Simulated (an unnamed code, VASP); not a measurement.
# Cross-check of Si7H2Cl between VASP and the unnamed code, part 2 of 2

One calculation is typed for both programs; each brings its own data sets. How far apart do they land? Of the first pair: The structure shown is the start of the unnamed-code relaxation below; VASP solves that cell, so the two are compared at the walk's first step.

VASP 6.6.1 and the unnamed code.

So far: The starting structure; the unnamed code: relaxation, PBE.

## Step 3: VASP: single point, PBE, start cell, pair 1

Level of this step: PBE; plane waves and PAW (Si, H, Cl) (VASP).

The same cell, functional, mesh and smearing now go to VASP, with its own data sets.

Lines of VASP's logs that name or quote its potential files are left out.

The input, INCAR:

```
SYSTEM = Si7H2Cl
PREC = Accurate
ENCUT = 400
EDIFF = 1E-06
NELM = 120
ISMEAR = 0
SIGMA = 0.03
LREAL = .FALSE.
ALGO = Normal
GGA = PE
NBANDS = 57
LORBIT = 11
LWAVE = .FALSE.
LCHARG = .FALSE.
ISIF = 2
LDIPOL = .TRUE.
IDIPOL = 3
DIPOL = 0.5 0.5 0.459
LVHAR = .TRUE.
LASPH = .TRUE.
GGA_COMPAT = .FALSE.
EFERMI = MIDGAP
NELMDL = -8
KPAR = 4
```

The input, POSCAR:

```
Si7H2Cl
1.0
    7.7354058433      0.0000000000      0.0000000000
    0.0000000000      3.8677029217      0.0000000000
    0.0000000000      0.0000000000     26.0076884557
Si H Cl
14 4 2
Direct
    0.0000000101      0.9999998808      0.3227710150
    0.5000000101      0.9999998808      0.3227710150
    0.2500000050      0.9999998808      0.3753490056
    0.7500000152      0.9999998808      0.3753490056
    0.2500000050      0.4999998808      0.4279279959
    0.7500000152      0.4999998808      0.4279279959
    0.0000000101      0.4999998808      0.4805059866
    0.5000000101      0.4999998808      0.4805059866
    0.0000000101      0.9999998808      0.5330840157
    0.5000000101      0.9999998808      0.5330840157
    0.2500000050      0.9999998808      0.5856620063
    0.7500000152      0.9999998808      0.5856620063
    0.3461749847      0.4999998808      0.6324520162
    0.6538250354      0.4999998808      0.6324520162
    0.0000000101      0.3170428352      0.2894219920
    0.0000000101      0.6829569264      0.2894219920
    0.5000000101      0.3170428352      0.2894219920
    0.5000000101      0.6829569264      0.2894219920
    0.2562040105      0.4999998808      0.7105779905
    0.7437960097      0.4999998808      0.7105779905
```

The input, KPOINTS:

```
Automatic mesh
0
Gamma
4 8 1
0 0 0
```

PAW data sets: Si, H and Cl (PBE family, release 64).

Started as:

```sh
$ mpirun -np 4 vasp_std
```

Numbers of over 12 decimals in the logs are rounded to 6 here.

The log of the run:

```text
[banner, memory and clock lines left out]
running    4 mpi-ranks, on    1 nodes
 distrk:  each k-point on    1 cores,    4 groups
 distr:  one band on    1 cores,    1 groups

 POSCAR found type information on POSCAR SiH Cl
 POSCAR found :  3 types and      20 ions
|                                                                             |
|               ----> ADVICE to this user running VASP <----                  |
|                                                                             |
|     You have a (more or less) 'large supercell' and for larger cells it     |
|     might be more efficient to use real-space projection operators.         |
|     Therefore, try LREAL= Auto in the INCAR file.                           |
|     Mind: For very accurate calculation, you might also keep the            |
|     reciprocal projection scheme (i.e. LREAL=.FALSE.).                      |
|                                                                             |

 LDA part: xc-table for (Slater+PW92), standard interpolation
 POSCAR, INCAR and KPOINTS ok, starting setup
 FFT: planning ... GRIDC
 FFT: planning ... GRID_SOFT
 FFT: planning ... GRID
 WAVECAR not read
 entering main loop
       N       E                     dE             d eps       ncg     rms          rms(c)
DAV:   1     0.329975322584E+03    0.32998E+03   -0.21911E+04  1718   0.795E+02
DAV:   2    -0.516699782903E+02   -0.38165E+03   -0.36585E+03  2383   0.167E+02
DAV:   3    -0.953020355896E+02   -0.43632E+02   -0.42848E+02  2020   0.544E+01
DAV:   4    -0.969573099463E+02   -0.16553E+01   -0.16493E+01  2268   0.127E+01
DAV:   5    -0.970249534115E+02   -0.67643E-01   -0.67624E-01  2548   0.260E+00
DAV:   6    -0.970265188587E+02   -0.15654E-02   -0.15652E-02  2468   0.345E-01
DAV:   7    -0.970265854035E+02   -0.66545E-04   -0.66540E-04  2548   0.621E-02
DAV:   8    -0.970265885074E+02   -0.31039E-05   -0.31037E-05  2332   0.114E-02    0.160E+01
DAV:   9    -0.951970724996E+02    0.18295E+01   -0.10325E+00  2100   0.382E+00    0.979E+00
DAV:  10    -0.944748011433E+02    0.72227E+00   -0.29671E+00  2028   0.510E+00    0.138E+00
DAV:  11    -0.944589948281E+02    0.15806E-01   -0.31122E-01  2108   0.199E+00    0.899E-01
DAV:  12    -0.944608110969E+02   -0.18163E-02   -0.40146E-02  2307   0.627E-01    0.526E-01
DAV:  13    -0.944621879008E+02   -0.13768E-02   -0.43313E-03  2108   0.245E-01    0.263E-01
DAV:  14    -0.944609291193E+02    0.12588E-02   -0.49787E-03  2187   0.271E-01    0.142E-01
[...]
DAV:  23    -0.944626467072E+02   -0.92828E-04   -0.49926E-06  1962   0.489E-03    0.412E-03
DAV:  24    -0.944627201761E+02   -0.73469E-04   -0.58464E-06  1978   0.597E-03    0.410E-03
DAV:  25    -0.944627378587E+02   -0.17683E-04   -0.13889E-06  1828   0.297E-03    0.262E-03
DAV:  26    -0.944627453722E+02   -0.75136E-05   -0.25220E-07  1636   0.146E-03    0.853E-04
DAV:  27    -0.944627490214E+02   -0.36492E-05   -0.11301E-07  1537   0.965E-04    0.284E-04
DAV:  28    -0.944627521019E+02   -0.30805E-05   -0.71655E-08  1569   0.682E-04    0.345E-04
DAV:  29    -0.944627535534E+02   -0.14515E-05   -0.31630E-08  1479   0.420E-04    0.358E-04
DAV:  30    -0.944627542456E+02   -0.69218E-06   -0.14536E-08  1457   0.343E-04
   1 F= -.94462754E+02 E0= -.94462754E+02  d E =-.514217-137
```

Hardware: 4 MPI ranks of AMD EPYC 9R45 (Zen 5), shared host.

OUTCAR, selected parts (step 3):

```text
ion  position               nearest neighbor table
   1  0.000  1.000  0.323-  16 1.50  15 1.50   3 2.37   4 2.37
   2  0.500  1.000  0.323-  18 1.50  17 1.50   4 2.37   3 2.37
   3  0.250  1.000  0.375-   1 2.37   2 2.37   5 2.37   5 2.37
   4  0.750  1.000  0.375-   1 2.37   2 2.37   6 2.37   6 2.37
   5  0.250  0.500  0.428-   7 2.37   8 2.37   3 2.37   3 2.37
   6  0.750  0.500  0.428-   7 2.37   8 2.37   4 2.37   4 2.37
   7  0.000  0.500  0.481-   5 2.37   6 2.37   9 2.37   9 2.37
   8  0.500  0.500  0.481-   6 2.37   5 2.37  10 2.37  10 2.37
   9  0.000  1.000  0.533-  11 2.37  12 2.37   7 2.37   7 2.37
  10  0.500  1.000  0.533-  12 2.37  11 2.37   8 2.37   8 2.37
  11  0.250  1.000  0.586-   9 2.37  10 2.37  13 2.40  13 2.40
  12  0.750  1.000  0.586-   9 2.37  10 2.37  14 2.40  14 2.40
  13  0.346  0.500  0.632-  19 2.15  14 2.38  11 2.40  11 2.40
  14  0.654  0.500  0.632-  20 2.15  13 2.38  12 2.40  12 2.40
  15  0.000  0.317  0.289-   1 1.50
  16  0.000  0.683  0.289-   1 1.50
  17  0.500  0.317  0.289-   2 1.50
  18  0.500  0.683  0.289-   2 1.50
  19  0.256  0.500  0.711-  13 2.15
  20  0.744  0.500  0.711-  14 2.15

  LATTYP: Found a simple orthorhombic cell.
 ALAT       =     3.8677029217
 B/A-ratio  =     2.0000000000
 C/A-ratio  =     6.7243242261

 Subroutine GETGRP returns: Found  4 space group operations
 (whereof  4 operations were pure point group operations)

The static configuration has the point symmetry C_2v.

 Found     15 irreducible k-points:

   k-points           NKPTS =     15   k-points in BZ     NKDIM =     15   number of bands    NBANDS=     57

   dimension x,y,z NGX =    50 NGY =   28 NGZ =  180
   dimension x,y,z NGXF=   100 NGYF=   56 NGZF=  360

   ENCUT  =  400.0 eV  29.40 Ry    5.42 a.u.  12.61  6.31 42.41*2*pi/ulx,y,z

   NELECT =      74.0000    total number of electrons

 k-points in reciprocal lattice and weights: Automatic mesh
   0.00000000  0.00000000  0.00000000       0.031
   0.25000000  0.00000000  0.00000000       0.062
   0.50000000  0.00000000  0.00000000       0.031
   0.00000000  0.12500000  0.00000000       0.062
   0.25000000  0.12500000  0.00000000       0.125
   0.50000000  0.12500000  0.00000000       0.062
   0.00000000  0.25000000  0.00000000       0.062
   0.25000000  0.25000000  0.00000000       0.125
   0.50000000  0.25000000  0.00000000       0.062
[...]
0.25000000  0.50000000  0.00000000       0.062
   0.50000000  0.50000000  0.00000000       0.031

 dipolmoment           0.000000      0.000000      0.258591 electrons x Angstroem

 average (electrostatic) potential at core
       1 -89.4469       2 -89.5108       3 -89.6855       4 -89.6855       5 -89.7780
       6 -89.7780       7 -89.9198       8 -89.6324       9 -90.0496      10 -89.5913
      11 -89.7003      12 -89.7003      13 -90.3143      14 -90.3143      15 -37.3495
      16 -37.3495      17 -37.4085      18 -37.4085      19 -96.0634      20 -96.0634

 E-fermi :  -0.4325

 k-point     1 :       0.0000    0.0000    0.0000
  band No.  band energies     occupation
    ...
     33      -1.8471      2.00000
     34      -1.5569      2.00000
     35      -1.2738      2.00000
     36      -1.1683      2.00000
     37      -1.0056      2.00000
     38       0.0950      0.00000
     39       0.3107      0.00000
     40       0.7379      0.00000
     41       1.1457      0.00000
     42       1.2383      0.00000
    ...

 k-point     2 :       0.2500    0.0000    0.0000
  band No.  band energies     occupation
    ...
     33      -1.8814      2.00000
     34      -1.6798      2.00000
     35      -1.5206      2.00000
     36      -1.1155      2.00000
     37      -0.9821      2.00000
     38       0.2787      0.00000
     39       0.8465      0.00000
     40       1.1015      0.00000
     41       1.3663      0.00000
     42       1.4284      0.00000
    ...

 k-point     3 :       0.5000    0.0000    0.0000
  band No.  band energies     occupation
    ...
     33      -1.8875      2.00000
     34      -1.8404      2.00000
     35      -1.6564      2.00000
     36      -1.0508      2.00000
     37      -0.9601      2.00000
     38       0.4515      0.00000
     39       0.8479      0.00000
     40       1.2270      0.00000
     41       1.2832      0.00000
     42       1.6736      0.00000
    ...

  Total       -1.9016738      4.6065054     -5.5476924      0.0000000      0.0000000      0.0000000
  in kB       -3.9156931      9.4851498    -11.4231265      0.0000000      0.0000000      0.0000000
  external PRESSURE =      -1.9512232 kB  Pullay stress =       0.0000000 kB

  energy-cutoff  :      400.00
  volume of cell :      778.10
      direct lattice vectors                 reciprocal lattice vectors
     7.735405843  0.000000000  0.000000000     0.129275699  0.000000000  0.000000000
     0.000000000  3.867702922  0.000000000     0.000000000  0.258551399  0.000000000
     0.000000000  0.000000000 26.007688456     0.000000000  0.000000000  0.038450168

 POSITION                                       TOTAL-FORCE (eV/Angst)
 -----------------------------------------------------------------------------------
      0.00000      3.86770      8.39453        -0.000000      0.000000      0.119857
      3.86770      3.86770      8.39453        -0.000000      0.000000      0.160828
      1.93385      3.86770      9.76196        -0.095922      0.000000     -0.121479
      5.80155      3.86770      9.76196         0.095922      0.000000     -0.121479
      1.93385      1.93385     11.12942         0.121556      0.000000     -0.008692
      5.80155      1.93385     11.12942        -0.121556      0.000000     -0.008692
      0.00000      1.93385     12.49685        -0.000000      0.000000      0.005249
      3.86770      1.93385     12.49685        -0.000000      0.000000     -0.081020
      0.00000      3.86770     13.86428        -0.000000      0.000000      0.332186
      3.86770      3.86770     13.86428        -0.000000      0.000000     -0.553645
      1.93385      3.86770     15.23172         0.749728      0.000000      0.408211
      5.80155      3.86770     15.23172        -0.749728      0.000000      0.408211
      2.67780      1.93385     16.44862        -1.138104      0.000000      0.728696
      5.05760      1.93385     16.44862         1.138104      0.000000      0.728696
      0.00000      1.22623      7.52720        -0.000000     -0.589151      0.007299
      0.00000      2.64147      7.52720        -0.000000      0.589151      0.007299
      3.86770      1.22623      7.52720        -0.000000     -0.586241      0.017151
      3.86770      2.64147      7.52720        -0.000000      0.586241      0.017151
      1.98184      1.93385     18.48049         0.361412      0.000000     -1.022914
      5.75356      1.93385     18.48049        -0.361412      0.000000     -1.022914
 -----------------------------------------------------------------------------------
    total drift:                               -0.000245      0.001369     -0.000633

  FREE ENERGIE OF THE ION-ELECTRON SYSTEM (eV)
  ---------------------------------------------------
  free  energy   TOTEN  =       -94.4627542456 eV

  energy  without entropy=      -94.4627542456  energy(sigma->0) =      -94.46275425

 vacuum level on the upper side and lower side of the slab         5.384         3.820

 total charge
# of ion       s       p       d       tot
------------------------------------------
    1        0.748   0.987   0.000   1.735
    2        0.748   0.986   0.000   1.734
    3        0.746   0.940   0.000   1.686
    4        0.746   0.940   0.000   1.686
    5        0.749   0.927   0.000   1.676
    6        0.749   0.927   0.000   1.676
    7        0.750   0.925   0.000   1.676
    8        0.752   0.927   0.000   1.679
    9        0.749   0.916   0.000   1.665
   10        0.752   0.928   0.000   1.681
   11        0.755   0.920   0.000   1.675
   12        0.755   0.920   0.000   1.675
   13        0.746   0.844   0.000   1.590
   14        0.746   0.844   0.000   1.590
   15        0.567   0.017   0.000   0.585
   16        0.567   0.017   0.000   0.585
   17        0.567   0.017   0.000   0.584
   18        0.567   0.017   0.000   0.584
   19        1.606   3.488   0.000   5.095
   20        1.606   3.488   0.000   5.095
--------------------------------------------------
tot         15.973  19.979   0.000  35.953

[... 3 further parts left out ...]
```

The gap is read on the k-mesh alone, so it is an upper bound where the band edges lie off the mesh.

## Step 4: Side by side

Known differences besides the potentials themselves: the unnamed code cuts the interaction across the vacuum, VASP repeats the sheet with a dipole correction (LDIPOL); the cutoff is 420 eV in the unnamed code and 400 eV in VASP. Total energies have different zeros and are not compared.

Forces on 7 of the 20 atoms, those with the largest forces and the largest differences (eV/Å; atoms numbered as in POSCAR):

```
atom        unnamed x, y, z           VASP x, y, z
Si11    0.745, 0.000, 0.410    0.750, 0.000, 0.408
Si12   -0.745, 0.000, 0.410   -0.750, 0.000, 0.408
Si13   -1.130, 0.000, 0.705   -1.138, 0.000, 0.729
Si14    1.130, 0.000, 0.705    1.138, 0.000, 0.729
 H16    0.000, 0.584, 0.005    0.000, 0.589, 0.007
Cl19   0.352, 0.000, -0.998   0.361, 0.000, -1.023
Cl20  -0.352, 0.000, -0.998  -0.361, 0.000, -1.023
```

The forces differ by 7.0 meV/Å r.m.s., which is 1.8 % of the r.m.s. force of 0.396 eV/Å (both taken over all components). Where the cell holds vacuum, a pressure given here is an average over it and none of the material.

## Step 5: unnamed code: relaxation, PBE

This run makes the geometry at which the two programs are then compared.

The structure compared here is the end of the unnamed-code relaxation.

This is the run of step 2 again, met here at its other cell.

## Step 6: VASP: single point, PBE, relaxed atoms in a fixed cell, pair 2

The same cell, functional, mesh and smearing now go to VASP, with its own data sets.

Edit INCAR of step 3 so:

```diff
@@ -17,3 +17,3 @@
 IDIPOL = 3
-DIPOL = 0.5 0.5 0.459
+DIPOL = 0.5 0.5 0.263
 LVHAR = .TRUE.
```

The input, POSCAR:

```
Si7H2Cl
1.0
    7.7354058433      0.0000000000      0.0000000000
    0.0000000000      3.8677029217      0.0000000000
    0.0000000000      0.0000000000     45.7065880785
Si H Cl
14 4 2
Direct
    0.0000000000      0.0000000000      0.1836612174
    0.5000000000      0.0000000000      0.1836612174
    0.2500000000      0.0000000000      0.2135788354
    0.7500000000      0.0000000000      0.2135788354
    0.2461072530      0.5000000000      0.2434021678
    0.7538927470      0.5000000000      0.2434021678
    0.0000000000      0.5000000000      0.2749370555
    0.5000000000      0.5000000000      0.2715595650
    0.0000000000      0.0000000000      0.3056500523
    0.5000000000      0.0000000000      0.3006581649
    0.2622150005      0.0000000000      0.3331750316
    0.7377849995      0.0000000000      0.3331750316
    0.3429626179      0.5000000000      0.3597767972
    0.6570373821      0.5000000000      0.3597767972
    0.0000000000      0.3170430000      0.1646851696
    0.0000000000      0.6829570000      0.1646851696
    0.5000000000      0.3170430000      0.1646851696
    0.5000000000      0.6829570000      0.1646851696
    0.2524500851      0.5000000000      0.4024631403
    0.7475499149      0.5000000000      0.4024631403
```

KPOINTS is that of step 3.

Started as:

```sh
$ mpirun -np 4 vasp_std
```

The log of the run:

```text
[banner, memory and clock lines left out]
running    4 mpi-ranks, on    1 nodes
[...]
[... a notice as in an earlier step ...]

 LDA part: xc-table for (Slater+PW92), standard interpolation
 POSCAR, INCAR and KPOINTS ok, starting setup
[...]
entering main loop
       N       E                     dE             d eps       ncg     rms          rms(c)
DAV:   1     0.419266104418E+03    0.41927E+03   -0.19571E+04  1758   0.732E+02
DAV:   2    -0.303116826554E+02   -0.44958E+03   -0.43200E+03  2547   0.166E+02
DAV:   3    -0.943738422837E+02   -0.64062E+02   -0.63056E+02  2012   0.604E+01
DAV:   4    -0.971450570337E+02   -0.27712E+01   -0.27575E+01  2139   0.156E+01
[...]
DAV:  29    -0.946902034003E+02   -0.60532E-05   -0.20578E-07  1545   0.119E-03    0.206E-03
DAV:  30    -0.946902051155E+02   -0.17151E-05   -0.34357E-08  1513   0.669E-04    0.975E-04
DAV:  31    -0.946902058312E+02   -0.71578E-06   -0.10001E-08  1375   0.364E-04
   1 F= -.94690206E+02 E0= -.94690206E+02  d E =-.836402-141
```

Hardware: 4 MPI ranks of AMD EPYC 9R45 (Zen 5), shared host.

OUTCAR, selected parts (step 6):

```text
  Total       -1.6529757      5.6926188     -0.9677931      0.0000000      0.0000000      0.0000000
  in kB       -1.9366986      6.6697211     -1.1339088      0.0000000      0.0000000      0.0000000
  external PRESSURE =       1.1997046 kB  Pullay stress =       0.0000000 kB

 POSITION                                       TOTAL-FORCE (eV/Angst)
 -----------------------------------------------------------------------------------
      0.00000      0.00000      8.39453         0.000000      0.000000      0.088350
      3.86770      0.00000      8.39453         0.000000      0.000000      0.180736
      1.93385      0.00000      9.76196        -0.209143      0.000000     -0.155677
      5.80155      0.00000      9.76196         0.209143     -0.000000     -0.155677
      1.90374      1.93385     11.12508         0.002160      0.000000     -0.000181
      5.83167      1.93385     11.12508        -0.002160      0.000000     -0.000181
      0.00000      1.93385     12.56643         0.000000      0.000000     -0.000638
      3.86770      1.93385     12.41206         0.000000      0.000000      0.001143
      0.00000      0.00000     13.97022         0.000000      0.000000      0.000977
      3.86770      0.00000     13.74206         0.000000      0.000000     -0.001424
      2.02834      0.00000     15.22829         0.004528      0.000000     -0.000856
      5.70707      0.00000     15.22829        -0.004528      0.000000     -0.000856
      2.65296      1.93385     16.44417        -0.014696      0.000000      0.035855
      5.08245      1.93385     16.44417         0.014696      0.000000      0.035855
[...]
-----------------------------------------------------------------------------------
    total drift:                               -0.000000     -0.000000     -0.000413

  FREE ENERGIE OF THE ION-ELECTRON SYSTEM (eV)
  ---------------------------------------------------
  free  energy   TOTEN  =       -94.6902058312 eV

  energy  without entropy=      -94.6902058312  energy(sigma->0) =      -94.69020583

[... 1 part as in an earlier step ...]

[... 2 further parts left out ...]
[key lines of the parts left out:]
E-fermi :  -2.3180
```

The run ends at a pressure of 0.12 GPa, with forces up to 0.59 eV/Å.

## Step 7: Differences

Both answers:

```
              quantity  unnamed  VASP  difference
gap on the k mesh (eV)   1.069  1.070      -0.001
```

Forces on 10 of the 20 atoms, those with the largest forces and the largest differences (eV/Å; atoms numbered as in POSCAR):

| atom | unnamed code x, y, z | VASP x, y, z |
| --- | --- | --- |
| Si2 | 0.000, 0.000, 0.182 | 0.000, 0.000, 0.181 |
| Si3 | -0.208, 0.000, -0.156 | -0.209, 0.000, -0.156 |
| Si4 | 0.208, 0.000, -0.156 | 0.209, 0.000, -0.156 |
| Si13 | 0.000, 0.000, 0.000 | -0.015, 0.000, 0.036 |
| H15 | 0.000, -0.586, 0.000 | 0.000, -0.592, 0.002 |
| H16 | 0.000, 0.586, 0.000 | 0.000, 0.592, 0.002 |
| H17 | 0.000, -0.578, 0.020 | 0.000, -0.584, 0.022 |
| H18 | 0.000, 0.578, 0.020 | 0.000, 0.584, 0.022 |
| Cl19 | 0.000, 0.000, 0.000 | 0.015, 0.000, -0.038 |
| Cl20 | 0.000, 0.000, 0.000 | -0.015, 0.000, -0.038 |

The forces differ by 10 meV/Å r.m.s., which is 6.5 % of the r.m.s. force of 0.162 eV/Å (both taken over all components). A gap on the mesh is an upper bound, since the band edges may lie between its points. Where the cell holds vacuum, a pressure given here is an average over it and none of the material.

## Step 8: Summary of results

- r.m.s. force difference (single point, PBE, start cell, pair 1): 1.8 % of the r.m.s. force
- r.m.s. force difference (single point, PBE, relaxed atoms in a fixed cell, pair 2): 10 meV/Å

What this shows: The r.m.s. force difference is 10 meV/Å (single point, PBE, relaxed atoms in a fixed cell, pair 2), within the 12 meV/Å picked in this series as the mark of a large difference. Such differences can come from data sets, numerical settings and the points named under the comparisons, not from the functional's error against experiment.

[Lines on the potential files, build, host, timing and source positions are cut from VASP's logs without a mark.]

[Logs are printed without paths, hosts, clocks, repeated set-up lines and the standing remarks that a program may print on its own settings, such as how far it seeks lower states.]

[Hosts, paths, dates, database ids (printed as entryN), source tags and the programs' standing remarks are cut or masked in the printed files.]

[VASP runs that did not converge can be left out without a line of their own.]
